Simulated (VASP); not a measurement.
# Si2Cl in VASP: notebook, part 2 of 2

VASP 6.6.1. The steps go on from the part before.

## Step 4: Single point, PBEsol

This run uses another cell than the first one.

Input file INCAR:

```
PREC = Accurate ; ENCUT = 520
EDIFF = 1E-6 ; ISMEAR = 0
SIGMA = 0.01 ; LREAL = False
LASPH = True ; NELM = 60
ALGO = Normal ; ISIF = 2
LWAVE = False ; LCHARG = False
GGA = PS ; NBANDS = 24
LUSENCCL = False
```

Input file KPOINTS:

```
Automatic mesh
0
Gamma
  6 6 1
```

Input file POSCAR:

```
Si2Cl
1.0
    3.8402969286      0.0000000000      0.0000000000
   -1.9201484643      3.3257946983      0.0000000000
    0.0000000000      0.0000000000     28.0000000000
Si Cl
4 2
Direct
    0.3333333333      0.6666666667      0.4306247405
    1.0000000000      1.0000000000      0.4580551986
    1.0000000000      1.0000000000      0.5419448014
    0.6666666667      0.3333333333      0.5693752595
    0.3333333333      0.6666666667      0.3568818454
    0.6666666667      0.3333333333      0.6431181546
```

Potentials or basis: VASP PAW PBE potentials, release 64 (Si, Cl).

Command:

```console
cat potpaw_PBE.64/Si/POTCAR potpaw_PBE.64/Cl/POTCAR > POTCAR
mpirun -np 1 vasp_std > vasp.out
```

OUTCAR:

```text
PREC = Accurate
   ENCUT = 520
   EDIFF = 1E-6
   ISMEAR = 0
   LREAL = False
   LASPH = True
   NELM = 60
   ISIF = 2
   GGA = PS

 ion  position               nearest neighbor table
   1  0.333  0.667  0.431-   5 2.06   2 2.35   2 2.35   2 2.35
   2  0.000  0.000  0.458-   1 2.35   1 2.35   1 2.35   3 2.35
   3  0.000  0.000  0.542-   4 2.35   4 2.35   4 2.35   2 2.35
   4  0.667  0.333  0.569-   6 2.06   3 2.35   3 2.35   3 2.35
   5  0.333  0.667  0.357-   1 2.06
   6  0.667  0.333  0.643-   4 2.06

  LATTYP: Found a hexagonal cell.
 ALAT       =     3.8402969286
 C/A-ratio  =     7.2911028810

  Lattice vectors:

 A1 = (   3.8402969286,   0.0000000000,   0.0000000000)
 A2 = (  -1.9201484643,   3.3257946983,   0.0000000000)
 A3 = (   0.0000000000,   0.0000000000,  28.0000000000)

Analysis of symmetry for initial positions (statically):
=====================================================================
 Subroutine PRICEL returns:
 Original cell was already a primitive cell.

 Routine SETGRP: Setting up the symmetry group for a
 hexagonal supercell.

 Subroutine GETGRP returns: Found 12 space group operations
 (whereof 12 operations were pure point group operations)
 out of a pool of 24 trial point group operations.

The static configuration has the point symmetry D_3d.

Analysis of symmetry for dynamics (positions and initial velocities):
=====================================================================
 Subroutine PRICEL returns:
 Original cell was already a primitive cell.

 Routine SETGRP: Setting up the symmetry group for a
 hexagonal supercell.

 Subroutine GETGRP returns: Found 12 space group operations
 (whereof 12 operations were pure point group operations)
 out of a pool of 24 trial point group operations.

The dynamic configuration has the point symmetry D_3d.

 Subroutine INISYM returns: Found 12 space group operations
 (whereof 12 operations are pure point group operations),
 and found     1 'primitive' translations

----------------------------------------------------------------------------------------

                                     Primitive cell

  volume of cell :     357.6171

  direct lattice vectors                    reciprocal lattice vectors
     3.840296929  0.000000000  0.000000000     0.260396531  0.150340008 -0.000000000
    -1.920148464  3.325794698  0.000000000     0.000000000  0.300680015  0.000000000
     0.000000000  0.000000000 28.000000000     0.000000000 -0.000000000  0.035714286

  length of vectors
     3.840296929  3.840296929 28.000000000     0.300680015  0.300680015  0.035714286

  position of ions in fractional coordinates (direct lattice)
     0.333333333  0.666666667  0.430624741
     0.000000000  0.000000000  0.458055199
     0.000000000  0.000000000  0.541944801
     0.666666667  0.333333333  0.569375259
     0.333333333  0.666666667  0.356881845
     0.666666667  0.333333333  0.643118155

  ion indices of the primitive-cell ions
   primitive index   ion index
                 1           1
                 2           2
                 3           3
                 4           4
                 5           5
                 6           6

[... 25 lines left out ...]

 Following reciprocal coordinates:
            Coordinates               Weight
  0.000000  0.000000  0.000000      1.000000
  0.166667  0.000000  0.000000      6.000000
  0.333333  0.000000  0.000000      6.000000
  0.500000  0.000000  0.000000      3.000000
  0.166667  0.166667  0.000000      6.000000
  0.333333  0.166667  0.000000     12.000000
  0.333333  0.333333  0.000000      2.000000
   k-points           NKPTS =      7   k-points in BZ     NKDIM =      7   number of bands    NBANDS=     24
   number of dos      NEDOS =    301   number of ions     NIONS =      6
   total plane-waves  NPLWV = 189000
   dimension x,y,z NGX =    30 NGY =   30 NGZ =  210
   dimension x,y,z NGXF=    60 NGYF=   60 NGZF=  420
   ions per type =               4   2
   NGX,Y,Z   is equivalent  to a cutoff of  12.99, 12.99, 12.47 a.u.
   NGXF,Y,Z  is equivalent  to a cutoff of  25.97, 25.97, 24.94 a.u.
 SYSTEM =  unknown system
   PREC   = accura    normal or accurate (medium, high low for compatibility)
   ISTART =      0    job   : 0-new  1-cont  2-samecut
   ICHARG =      2    charge: 1-file 2-atom 10-const
   ISPIN  =      1    spin polarized calculation?
   LNONCOLLINEAR =      F non collinear calculations
   LSORBIT =      F    spin-orbit coupling
   LASPH  =      T    aspherical Exc in radial PAW
   ENCUT  =  520.0 eV  38.22 Ry    6.18 a.u.   7.14  7.14 52.06*2*pi/ulx,y,z
   NELM   =     60;   NELMIN=  2; NELMDL= -5     # of ELM steps
   EDIFF  = 0.1E-05   stopping-criterion for ELM
   LREAL  =      F    real-space projection
   EDIFFG = 0.1E-04   stopping-criterion for IOM
   NSW    =      0    number of steps for IOM
   IBRION =     -1    ionic relax: 0-MD 1-quasi-New 2-CG
   NFREE  =      0    steps in history (QN), initial steepest desc. (CG)
   ISIF   =      2    stress and relaxation
   ISYM   =      2    0-nonsym 1-usesym 2-fastsym
   POTIM  = 0.5000    time-step for ionic-motion
   TEBEG  =    0.0;   TEEND  =   0.0 temperature during run
   PSTRESS=    0.0 pullay stress
   NELECT =      30.0000    total number of electrons
   NUPDOWN=      -1.0000    fix difference up-down
   EMIN   =  10.00;   EMAX   =-10.00  energy-range for DOS
   EFERMI =   0.00;   METHOD = LEGACY
   ISMEAR =     0;   SIGMA  =   0.01  broadening in eV -4-tet -1-fermi 0-gaus
   EFERMI_NEDOS =   21; number of points for ismear=-14 and -15
   IALGO  =     38    algorithm
   IMIX   =      4    mixing-type and parameters
     AMIX     =   0.40;   BMIX     =  1.00
     AMIX_MAG =   1.60;   BMIX_MAG =  1.00
  volume/ion in A,a.u.               =      59.60       402.22
  Fermi-wavevector in a.u.,A,eV,Ry     =   0.716653  1.354279  6.987844  0.513592
  Thomas-Fermi vector in A             =   1.805130
   LORBIT       =      0    0 simple, 1 ext, 2 COOP (PROOUT), +10 PAW based schemes
   GGA     = PS    functional components
   LHFCALC =     F    Hartree Fock is set to
   AEXX    =    0.0000 exact exchange contribution
   IVDW    =     0    specifies the selected vdW correction
   LEPSILON=     F    determine dielectric tensor
   LRPA    =     F    only Hartree local field effects (RPA)
 non-spin polarized calculation
 Gauss-broadening in eV      SIGMA  =   0.01
  energy-cutoff  :      520.00
  volume of cell :      357.62
 maximum number of plane-waves:      9711
 NGX is ok and might be reduce to    30
   NGX = 15   NGY = 15   NGZ =105

 number of electron      30.0000000 magnetization

 Free energy of the ion-electron system (eV)
  ---------------------------------------------------
  ext. energy  EPLUGINS =         0.00000000
  ---------------------------------------------------
  free energy    TOTEN  =       -29.61902049 eV

  energy without entropy =      -29.61902049  energy(sigma->0) =      -29.61902049

 E-fermi :  -1.9965     XC(G=0):  -3.6817

 val. band max:       -2.0797013488   @ k =   0.0000   0.0000   0.0000
 cond. band min:      -1.0858353775   @ k =   0.5000   0.0000   0.0000
 fundamental gap:      0.9938659713
 Fermi energy:        -1.9964821996

 k-point     1 :       0.0000    0.0000    0.0000
  band No.  band energies     occupation
      1     -17.8928      2.00000
      2     -17.8868      2.00000
      3     -13.4147      2.00000
      4     -12.1713      2.00000
      5      -8.5076      2.00000
      6      -7.2599      2.00000
[... 178 lines left out ...]
     23       4.2713      0.00000
     24       4.6273      0.00000

------------------------ aborting loop because EDIFF is reached ----------------------------------------

  FORCE on cell =-STRESS in cart. coord.  units (eV):
  Direction    XX          YY          ZZ          XY          YZ          ZX
  --------------------------------------------------------------------------------------
  -------------------------------------------------------------------------------------
  Total        0.7871571      0.7871571     -0.0909426     -0.0000000      0.0000000      0.0000000
  in kB        3.5265799      3.5265799     -0.4074361     -0.0000000      0.0000000      0.0000000
  external PRESSURE =       2.2152413 kB  Pullay stress =       0.0000000 kB

 VOLUME and BASIS-vectors are now :
 -----------------------------------------------------------------------------
  energy-cutoff  :      520.00
  volume of cell :      357.62
      direct lattice vectors                 reciprocal lattice vectors
     3.840296929  0.000000000  0.000000000     0.260396531  0.150340008 -0.000000000
    -1.920148464  3.325794698  0.000000000     0.000000000  0.300680015  0.000000000
     0.000000000  0.000000000 28.000000000     0.000000000 -0.000000000  0.035714286

 POSITION                                       TOTAL-FORCE (eV/Angst)
 -----------------------------------------------------------------------------------
     -0.00000      2.21720     12.05749        -0.000000     -0.000000     -0.037859
      0.00000      0.00000     12.82555        -0.000000      0.000000      0.001555
      0.00000      0.00000     15.17445         0.000000     -0.000000     -0.001555
      1.92015      1.10860     15.94251        -0.000000      0.000000      0.037859
     -0.00000      2.21720      9.99269         0.000000     -0.000000      0.025447
      1.92015      1.10860     18.00731        -0.000000      0.000000     -0.025447
 -----------------------------------------------------------------------------------
    total drift:                                0.000000     -0.000000      0.000000

  FREE ENERGIE OF THE ION-ELECTRON SYSTEM (eV)
  ---------------------------------------------------
  free  energy   TOTEN  =       -29.6190204874 eV

  energy  without entropy=      -29.6190204874  energy(sigma->0) =      -29.61902049
```

stdout:

```text
Offloading initialized ...    1 GPUs detected
 POSCAR found type information on POSCAR SiCl
 POSCAR found :  2 types and       6 ions
 scaLAPACK will be used selectively (only on CPU)
 -----------------------------------------------------------------------------
|                                                                             |
|                                                                             |
|     You enforced a specific xc type in the INCAR file but a different       |
|     I HOPE YOU KNOW WHAT YOU ARE DOING!                                     |
|                                                                             |
 -----------------------------------------------------------------------------

 LDA part: xc-table for (Slater+PW92), standard interpolation
 POSCAR, INCAR and KPOINTS ok, starting setup
 FFT: planning ... GRIDC
 FFT: planning ... GRID_SOFT
 FFT: planning ... GRID
 WAVECAR not read
 entering main loop
```

Run time: 35 s. Hardware: 1 × NVIDIA H100 80GB with 1 thread of AMD EPYC 7R13 (Zen 3), shared host; peak memory 1.4 GiB.

What came out:

* Free energy: -29.6190 eV
* Largest force: 0.038 eV/Å
* Band gap on the k mesh: 0.99 eV (least direct gap 1.60 eV)

Forces on the atoms (eV/Å):
```
Si   0.000  0.000 -0.038
Si   0.000  0.000  0.002
Si   0.000  0.000 -0.002
Si   0.000  0.000  0.038
Cl   0.000  0.000  0.025
Cl   0.000  0.000 -0.025
```

Caveat: the PAW data sets were made with another functional, which shifts forces and pressure a little.

## Step 5: Single point, HSE06

This run uses another cell than the first one.

Input file POSCAR:

```
Si2Cl
1.0
    3.8402969286      0.0000000000      0.0000000000
   -1.9201484643      3.3257946983      0.0000000000
    0.0000000000      0.0000000000     39.2000000000
Si Cl
4 2
Direct
    0.3333333333      0.6666666667      0.4504462432
    1.0000000000      1.0000000000      0.4700394276
    1.0000000000      1.0000000000      0.5299605724
    0.6666666667      0.3333333333      0.5495537568
    0.3333333333      0.6666666667      0.3977727467
    0.6666666667      0.3333333333      0.6022272533
```

Input file INCAR.step1:

```
ALGO     = Normal         # electronic algorithm
DIPOL    = 0.5 0.5 0.500
EDIFF    = 1E-5           # SCF threshold, eV
ENCUT    = 520            # plane-wave cutoff, eV
GGA      = PE             # functional
IDIPOL   = 3            
ISIF     = 2              # what is computed and relaxed
ISMEAR   = 0              # smearing method
LASPH    = T              # aspherical terms in the spheres
LDIPOL   = T            
LREAL    = F              # projectors in reciprocal space
LUSENCCL = F            
LWAVE    = T              # write WAVECAR
NBANDS   = 24             # bands
NELM     = 80             # most SCF steps
PREC     = Accurate       # precision mode
SIGMA    = 0.01           # smearing width, eV
```

Input file INCAR.step2:

```
ALGO     = Normal         # electronic algorithm
DIPOL    = 0.5 0.5 0.500
EDIFF    = 1E-6           # SCF threshold, eV
ENCUT    = 520            # plane-wave cutoff, eV
GGA      = PE             # functional
HFSCREEN = 0.2079         # screening, 1/A
IDIPOL   = 3            
ISIF     = 2              # what is computed and relaxed
ISMEAR   = 0              # smearing method
ISTART   = 1            
LASPH    = T              # aspherical terms in the spheres
LCHARG   = T              # write CHGCAR
LDIPOL   = T            
LELF     = T              # ELF
LHFCALC  = T              # exact exchange
LREAL    = F              # projectors in reciprocal space
LUSENCCL = F            
LVACPOTAV= T            
LVHAR    = T            
LWAVE    = F              # write WAVECAR
NBANDS   = 24             # bands
NELM     = 80             # most SCF steps
PREC     = Accurate       # precision mode
PRECFOCK = Fast         
SIGMA    = 0.01           # smearing width, eV
```

Input file KPOINTS:

```
k-points
0
Gamma
  3 3 1
```

Command:

```console
cat potpaw_PBE.64/Si/POTCAR potpaw_PBE.64/Cl/POTCAR > POTCAR
cp INCAR.step1 INCAR
mpirun -np 1 vasp_std > vasp.out
cp INCAR.step2 INCAR
mpirun -np 1 vasp_std > vasp.out
```

It took 1.8 min on 1 × NVIDIA H100 80GB with 1 thread of AMD EPYC 7R13 (Zen 3), shared host; peak memory 1.5 GiB.

The run converged. Its results:

| Quantity | Value |
| --- | --- |
| Free energy | -32.6739 eV |
| Largest force | 0.198 eV/Å |
| Band gap on the k mesh | 2.06 eV (least direct gap 2.57 eV) |
| Ionisation potential of the upper face | 6.19 eV |

Forces on the atoms (eV/Å):
```
Si   0.000  0.000 -0.063
Si   0.000  0.000 -0.108
Si   0.000  0.000  0.108
Si   0.000  0.000  0.063
Cl   0.000  0.000  0.198
Cl   0.000  0.000 -0.198
```

Levels at points of the mesh, in eV from the valence-band top:
```csv
k point,band 12,band 13,band 14,band 15,band 16,band 17,band 18,band 19
"(0.00, 0.00, 0.00)",-0.73,-0.73,0.00,0.00,2.57,2.64,4.19,4.19
```

Caveat: the k points lie up to 0.63 Å⁻¹ apart; the PAW data sets were made with another functional, which shifts forces and pressure a little.

## Step 6: Summary

| level | cell | k mesh | dipole correction | grid for exact exchange (PRECFOCK) | share of exact exchange | screening parameter | gap on the mesh (eV) | largest force (eV/Å) |
| --- | --- | --- | --- | --- | --- | --- | --- | --- |
| PBEsol | a = 3.840, b = 3.840, c = 16.000 Å, angles 90.0, 90.0, 120.0°, 6 atoms | 6 × 6 × 1 | no | - | - | - | 0.99 | 0.04 |
| PBEsol | a = 3.840, b = 3.840, c = 21.000 Å, angles 90.0, 90.0, 120.0°, 6 atoms | 6 × 6 × 1 | no | - | - | - | 0.99 | 0.04 |
| PBEsol | a = 3.840, b = 3.840, c = 28.000 Å, angles 90.0, 90.0, 120.0°, 6 atoms | 6 × 6 × 1 | no | - | - | - | 0.99 | 0.04 |
| HSE06 | a = 3.840, b = 3.840, c = 39.200 Å, angles 90.0, 90.0, 120.0°, 6 atoms | 3 × 3 × 1 | yes | Fast | 0.25 | 0.2079 1/Å | 2.06 | 0.20 |

Alike in all rows: task single point; potentials or basis VASP PAW PBE potentials, release 64 (Si, Cl); no spin polarisation; cutoff (eV) 520; smearing gaussian 0.01 eV.

Caveats: some runs use coarse meshes; the PAW data sets were made with another functional, which shifts forces and pressure a little.

Total energies depend on the potentials used, so only differences within one code and one set of settings carry meaning.
